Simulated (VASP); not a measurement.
Method: PBE GGA, VASP's PBE PAW potentials (set 64) (plane waves; VASP).

VASP input:

**INCAR**
```
SYSTEM = TiS2
PREC = Accurate; ENCUT = 400; LREAL = .False.
LASPH = .True.
EDIFF = 1E-6; NELM = 100; ALGO = Normal
IMIX = 1; AMIX = 0.05; BMIX = 3.0
LMAXMIX = 4
ISMEAR = 1; SIGMA = 0.1
GGA = PE
ISIF = 2
LWAVE = .False.; LCHARG = .False.
```

File POSCAR:
```
TiS2
1.0
  1.7050000000  -2.9531470000   0.0000000000
  1.7050000000   2.9531470000   0.0000000000
  0.0000000000   0.0000000000   5.7000000000
Ti S
1 2
Direct
  0.0000000000   0.0000000000   0.0000000000
  0.3333330000   0.6666670000   0.2500000000
  0.6666670000   0.3333330000   0.7500000000
```

KPOINTS:
```
Automatic mesh
0
G
9 9 5
```

POTCAR, in this order: Ti_sv S (PBE.64 set). Program: vasp_std.

Output of the run:

File OSZICAR:
```
...
DAV:  12    -0.213090523281E+02    0.23489E+00   -0.48010E-02  2104   0.209E+00    0.986E+00
DAV:  13    -0.211037507698E+02    0.20530E+00   -0.43906E-02  2152   0.195E+00    0.927E+00
DAV:  14    -0.209251091341E+02    0.17864E+00   -0.39736E-02  2128   0.181E+00    0.872E+00
DAV:  15    -0.207703519932E+02    0.15476E+00   -0.35903E-02  2168   0.168E+00    0.820E+00
DAV:  16    -0.206368818973E+02    0.13347E+00   -0.32068E-02  2144   0.155E+00    0.770E+00
DAV:  17    -0.205222656982E+02    0.11462E+00   -0.28589E-02  2168   0.143E+00    0.723E+00
DAV:  18    -0.204242610130E+02    0.98005E-01   -0.25248E-02  2168   0.132E+00    0.680E+00
DAV:  19    -0.203408021797E+02    0.83459E-01   -0.22177E-02  2168   0.121E+00    0.639E+00
DAV:  20    -0.202700103530E+02    0.70792E-01   -0.19363E-02  2168   0.110E+00    0.601E+00
DAV:  21    -0.202101886862E+02    0.59822E-01   -0.16810E-02  2184   0.101E+00    0.565E+00
DAV:  22    -0.201598158897E+02    0.50373E-01   -0.14502E-02  2136   0.914E-01    0.532E+00
DAV:  23    -0.201175415319E+02    0.42274E-01   -0.12482E-02  2192   0.829E-01    0.501E+00
DAV:  24    -0.200821744321E+02    0.35367E-01   -0.10652E-02  2128   0.750E-01    0.473E+00
DAV:  25    -0.200526731632E+02    0.29501E-01   -0.90955E-03  2208   0.678E-01    0.447E+00
DAV:  26    -0.200281123287E+02    0.24561E-01   -0.76967E-03  2168   0.611E-01    0.422E+00
DAV:  27    -0.200077387123E+02    0.20374E-01   -0.65329E-03  2224   0.550E-01    0.400E+00
DAV:  28    -0.199908547819E+02    0.16884E-01   -0.55167E-03  2200   0.494E-01    0.379E+00
DAV:  29    -0.199768988445E+02    0.13956E-01   -0.46758E-03  2288   0.444E-01    0.360E+00
DAV:  30    -0.199654202563E+02    0.11479E-01   -0.39325E-03  2272   0.398E-01    0.342E+00
DAV:  31    -0.199560246143E+02    0.93956E-02   -0.33200E-03  2336   0.357E-01    0.325E+00
DAV:  32    -0.199483720720E+02    0.76525E-02   -0.27841E-03  2336   0.318E-01    0.310E+00
DAV:  33    -0.199421731161E+02    0.61990E-02   -0.23487E-03  2368   0.284E-01    0.295E+00
DAV:  34    -0.199371819822E+02    0.49911E-02   -0.19704E-03  2360   0.253E-01    0.282E+00
DAV:  35    -0.199331902340E+02    0.39917E-02   -0.16672E-03  2368   0.226E-01    0.269E+00
DAV:  36    -0.199300223156E+02    0.31679E-02   -0.14101E-03  2384   0.203E-01    0.257E+00
DAV:  37    -0.199275309189E+02    0.24914E-02   -0.11972E-03  2360   0.182E-01    0.246E+00
DAV:  38    -0.199255930482E+02    0.19379E-02   -0.10233E-03  2408   0.164E-01    0.236E+00
DAV:  39    -0.199241062594E+02    0.14868E-02   -0.87845E-04  2376   0.149E-01    0.226E+00
DAV:  40    -0.199229859660E+02    0.11203E-02   -0.76180E-04  2400   0.136E-01    0.217E+00
DAV:  41    -0.199221622287E+02    0.82374E-03   -0.66277E-04  2408   0.126E-01    0.208E+00
DAV:  42    -0.199215772525E+02    0.58498E-03   -0.58077E-04  2384   0.117E-01    0.200E+00
DAV:  43    -0.199211836852E+02    0.39357E-03   -0.51512E-04  2408   0.111E-01    0.192E+00
DAV:  44    -0.199209425952E+02    0.24109E-03   -0.45598E-04  2472   0.105E-01    0.184E+00
DAV:  45    -0.199208217679E+02    0.12083E-03   -0.40655E-04  2432   0.998E-02    0.177E+00
DAV:  46    -0.199207949953E+02    0.26773E-04   -0.36548E-04  2464   0.956E-02    0.170E+00
DAV:  47    -0.199208406495E+02   -0.45654E-04   -0.32767E-04  2448   0.921E-02    0.164E+00
DAV:  48    -0.199209410170E+02   -0.10037E-03   -0.29591E-04  2520   0.888E-02    0.158E+00
DAV:  49    -0.199210815560E+02   -0.14054E-03   -0.26697E-04  2488   0.862E-02    0.152E+00
DAV:  50    -0.199212505085E+02   -0.16895E-03   -0.24334E-04  2536   0.835E-02    0.146E+00
DAV:  51    -0.199214382401E+02   -0.18773E-03   -0.22057E-04  2512   0.811E-02    0.140E+00
DAV:  52    -0.199216370122E+02   -0.19877E-03   -0.20083E-04  2528   0.788E-02    0.135E+00
DAV:  53    -0.199218405556E+02   -0.20354E-03   -0.18245E-04  2520   0.766E-02    0.130E+00
DAV:  54    -0.199220438888E+02   -0.20333E-03   -0.16630E-04  2536   0.744E-02    0.125E+00
DAV:  55    -0.199222430763E+02   -0.19919E-03   -0.15182E-04  2528   0.723E-02    0.121E+00
DAV:  56    -0.199224350690E+02   -0.19199E-03   -0.13858E-04  2544   0.703E-02    0.116E+00
DAV:  57    -0.199226175567E+02   -0.18249E-03   -0.12692E-04  2536   0.683E-02    0.112E+00
DAV:  58    -0.199227888332E+02   -0.17128E-03   -0.11582E-04  2520   0.664E-02    0.108E+00
DAV:  59    -0.199229477022E+02   -0.15887E-03   -0.10643E-04  2520   0.644E-02    0.104E+00
DAV:  60    -0.199230933897E+02   -0.14569E-03   -0.97228E-05  2528   0.626E-02    0.100E+00
DAV:  61    -0.199232254526E+02   -0.13206E-03   -0.89282E-05  2512   0.607E-02    0.966E-01
DAV:  62    -0.199233437380E+02   -0.11829E-03   -0.81777E-05  2520   0.589E-02    0.931E-01
DAV:  63    -0.199234483193E+02   -0.10458E-03   -0.74995E-05  2512   0.570E-02    0.898E-01
DAV:  64    -0.199235394243E+02   -0.91105E-04   -0.68565E-05  2464   0.553E-02    0.865E-01
DAV:  65    -0.199236174624E+02   -0.78038E-04   -0.63468E-05  2488   0.535E-02    0.834E-01
DAV:  66    -0.199236829299E+02   -0.65468E-04   -0.57684E-05  2448   0.518E-02    0.804E-01
DAV:  67    -0.199237363916E+02   -0.53462E-04   -0.53366E-05  2456   0.502E-02    0.775E-01
DAV:  68    -0.199237785085E+02   -0.42117E-04   -0.49042E-05  2408   0.485E-02    0.747E-01
DAV:  69    -0.199238099579E+02   -0.31449E-04   -0.45206E-05  2408   0.470E-02    0.720E-01
DAV:  70    -0.199238314502E+02   -0.21492E-04   -0.41692E-05  2344   0.455E-02    0.694E-01
DAV:  71    -0.199238437146E+02   -0.12264E-04   -0.38520E-05  2352   0.440E-02    0.669E-01
DAV:  72    -0.199238474792E+02   -0.37645E-05   -0.35571E-05  2336   0.425E-02    0.645E-01
DAV:  73    -0.199238434387E+02    0.40405E-05   -0.32592E-05  2280   0.411E-02    0.622E-01
DAV:  74    -0.199238323125E+02    0.11126E-04   -0.30677E-05  2280   0.398E-02    0.600E-01
DAV:  75    -0.199238147760E+02    0.17536E-04   -0.27870E-05  2248   0.384E-02    0.578E-01
DAV:  76    -0.199237914772E+02    0.23299E-04   -0.26136E-05  2232   0.371E-02    0.558E-01
DAV:  77    -0.199237630324E+02    0.28445E-04   -0.23823E-05  2136   0.359E-02    0.537E-01
DAV:  78    -0.199237300562E+02    0.32976E-04   -0.22680E-05  2184   0.347E-02    0.519E-01
DAV:  79    -0.199236930965E+02    0.36960E-04   -0.20312E-05  2080   0.335E-02    0.500E-01
DAV:  80    -0.199236526797E+02    0.40417E-04   -0.19337E-05  2104   0.324E-02    0.482E-01
DAV:  81    -0.199236093011E+02    0.43379E-04   -0.17560E-05  2048   0.313E-02    0.465E-01
DAV:  82    -0.199235634151E+02    0.45886E-04   -0.16535E-05  2088   0.302E-02    0.449E-01
DAV:  83    -0.199235154456E+02    0.47969E-04   -0.15070E-05  1984   0.292E-02    0.433E-01
DAV:  84    -0.199234657878E+02    0.49658E-04   -0.14243E-05  2024   0.282E-02    0.418E-01
DAV:  85    -0.199234148058E+02    0.50982E-04   -0.13014E-05  2024   0.272E-02    0.403E-01
DAV:  86    -0.199233628055E+02    0.52000E-04   -0.12140E-05  1912   0.262E-02    0.389E-01
DAV:  87    -0.199233101079E+02    0.52698E-04   -0.11403E-05  1960   0.254E-02    0.375E-01
DAV:  88    -0.199232569852E+02    0.53123E-04   -0.10532E-05  1944   0.244E-02    0.362E-01
DAV:  89    -0.199232036663E+02    0.53319E-04   -0.98604E-06  1896   0.236E-02    0.349E-01
DAV:  90    -0.199231503692E+02    0.53297E-04   -0.91989E-06  1816   0.228E-02    0.337E-01
DAV:  91    -0.199230973069E+02    0.53062E-04   -0.86770E-06  1848   0.220E-02    0.325E-01
DAV:  92    -0.199230446481E+02    0.52659E-04   -0.80472E-06  1808   0.212E-02    0.314E-01
DAV:  93    -0.199229925402E+02    0.52108E-04   -0.75890E-06  1784   0.205E-02    0.303E-01
DAV:  94    -0.199229411238E+02    0.51416E-04   -0.71054E-06  1744   0.198E-02    0.293E-01
DAV:  95    -0.199228905170E+02    0.50607E-04   -0.66949E-06  1736   0.191E-02    0.283E-01
DAV:  96    -0.199228408151E+02    0.49702E-04   -0.63094E-06  1728   0.185E-02    0.273E-01
DAV:  97    -0.199227921036E+02    0.48711E-04   -0.59622E-06  1728   0.179E-02    0.264E-01
DAV:  98    -0.199227444568E+02    0.47647E-04   -0.56183E-06  1704   0.172E-02    0.255E-01
DAV:  99    -0.199226979328E+02    0.46524E-04   -0.53290E-06  1712   0.167E-02    0.247E-01
DAV: 100    -0.199226525824E+02    0.45350E-04   -0.50345E-06  1688   0.161E-02
   1 F= -.19922653E+02 E0= -.19922632E+02  d E =-.623317E-04
```

File OUTCAR:
```
------------------------ aborting loop EDIFF was not reached (unconverged)  ----------------------------
  FORCE on cell =-STRESS in cart. coord.  units (eV):
  Direction    XX          YY          ZZ          XY          YZ          ZX
  --------------------------------------------------------------------------------------
  Total       -0.1588062     -0.1588063      0.9978467      0.0000000      0.0000000      0.0000000
  in kB       -4.4326534     -4.4326545     27.8522398      0.0000000      0.0000000      0.0000000
  external PRESSURE =       6.3289773 kB  Pullay stress =       0.0000000 kB
  volume of cell :       57.40
      direct lattice vectors                 reciprocal lattice vectors
     1.705000000 -2.953147000  0.000000000     0.293255132 -0.169310908  0.000000000
     1.705000000  2.953147000  0.000000000     0.293255132  0.169310908  0.000000000
     0.000000000  0.000000000  5.700000000     0.000000000  0.000000000  0.175438596
  FREE ENERGIE OF THE ION-ELECTRON SYSTEM (eV)
  ---------------------------------------------------
  free  energy   TOTEN  =       -19.9226525824 eV

  energy  without entropy=      -19.9225902508  energy(sigma->0) =      -19.92263181
```
(Selected blocks of OUTCAR.)

File stdout:
```
...
DAV:  81    -0.199236093011E+02    0.43379E-04   -0.17560E-05  2048   0.313E-02    0.465E-01
DAV:  82    -0.199235634151E+02    0.45886E-04   -0.16535E-05  2088   0.302E-02    0.449E-01
DAV:  83    -0.199235154456E+02    0.47969E-04   -0.15070E-05  1984   0.292E-02    0.433E-01
DAV:  84    -0.199234657878E+02    0.49658E-04   -0.14243E-05  2024   0.282E-02    0.418E-01
DAV:  85    -0.199234148058E+02    0.50982E-04   -0.13014E-05  2024   0.272E-02    0.403E-01
DAV:  86    -0.199233628055E+02    0.52000E-04   -0.12140E-05  1912   0.262E-02    0.389E-01
DAV:  87    -0.199233101079E+02    0.52698E-04   -0.11403E-05  1960   0.254E-02    0.375E-01
DAV:  88    -0.199232569852E+02    0.53123E-04   -0.10532E-05  1944   0.244E-02    0.362E-01
DAV:  89    -0.199232036663E+02    0.53319E-04   -0.98604E-06  1896   0.236E-02    0.349E-01
DAV:  90    -0.199231503692E+02    0.53297E-04   -0.91989E-06  1816   0.228E-02    0.337E-01
DAV:  91    -0.199230973069E+02    0.53062E-04   -0.86770E-06  1848   0.220E-02    0.325E-01
DAV:  92    -0.199230446481E+02    0.52659E-04   -0.80472E-06  1808   0.212E-02    0.314E-01
DAV:  93    -0.199229925402E+02    0.52108E-04   -0.75890E-06  1784   0.205E-02    0.303E-01
DAV:  94    -0.199229411238E+02    0.51416E-04   -0.71054E-06  1744   0.198E-02    0.293E-01
DAV:  95    -0.199228905170E+02    0.50607E-04   -0.66949E-06  1736   0.191E-02    0.283E-01
DAV:  96    -0.199228408151E+02    0.49702E-04   -0.63094E-06  1728   0.185E-02    0.273E-01
DAV:  97    -0.199227921036E+02    0.48711E-04   -0.59622E-06  1728   0.179E-02    0.264E-01
DAV:  98    -0.199227444568E+02    0.47647E-04   -0.56183E-06  1704   0.172E-02    0.255E-01
DAV:  99    -0.199226979328E+02    0.46524E-04   -0.53290E-06  1712   0.167E-02    0.247E-01
DAV: 100    -0.199226525824E+02    0.45350E-04   -0.50345E-06  1688   0.161E-02

 -----------------------------------------------------------------------------
|                                                                             |
|           W    W    AA    RRRRR   N    N  II  N    N   GGGG   !!!           |
|           W    W   A  A   R    R  NN   N  II  NN   N  G    G  !!!           |
|           W    W  A    A  R    R  N N  N  II  N N  N  G       !!!           |
|           W WW W  AAAAAA  RRRRR   N  N N  II  N  N N  G  GGG   !            |
|           WW  WW  A    A  R   R   N   NN  II  N   NN  G    G                |
|           W    W  A    A  R    R  N    N  II  N    N   GGGG   !!!           |
|                                                                             |
|     The electronic self-consistency was not achieved in the given           |
|     number of steps (NELM). The forces and other quantities evaluated       |
|     might not be reliable so examine the results carefully. If you find     |
|     spurious results, we suggest increasing NELM, if you were close to      |
|     convergence or switching to a different ALGO or adjusting the           |
|     density mixing parameters otherwise.                                    |
|                                                                             |
 -----------------------------------------------------------------------------

   1 F= -.19922653E+02 E0= -.19922632E+02  d E =-.623317E-04
```

The run did not converge; its last values are not results.

The compound is TiS2 in the 1T layered structure. The cell was not relaxed at this level. The run is one of a series of settings (AMIX = 0.05, BMIX = 3.0, IMIX = 1 against the base run), some of them coarse on purpose.
